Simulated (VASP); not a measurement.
Energy against volume of Sn (diamond). Computed with SCAN meta-GGA, VASP's PBE PAW potentials (set 64) (plane waves; VASP 6.6.1). Numerical set-up: 520 eV cut-off, 10×10×10 Γ-centred mesh, first-order Methfessel-Paxton smearing of 0.10 eV, potentials Sn_d.

| V (Å³/atom) | E (eV/atom) |
|---|---|
| 33.109 | -35.87032 |
| 34.166 | -35.88285 |
| 35.222 | -35.88630 |
| 36.279 | -35.88225 |

**Question.** Fit these four points and predict the energy of the run at 37.336 Å³/atom.

**Answer.** A cubic in V^(−2/3), the third-order Birch-Murnaghan form, passes through the four points with V0 = 35.15 Å³/atom and B0 = 38 GPa, and gives -35.8720 eV/atom there. The run gave -35.8712 eV/atom, +0.8 meV/atom from the fit; all five points give B0 = 39 GPa.

The compound is Sn in the diamond structure, grey tin, stable below 13 °C. It was relaxed first.
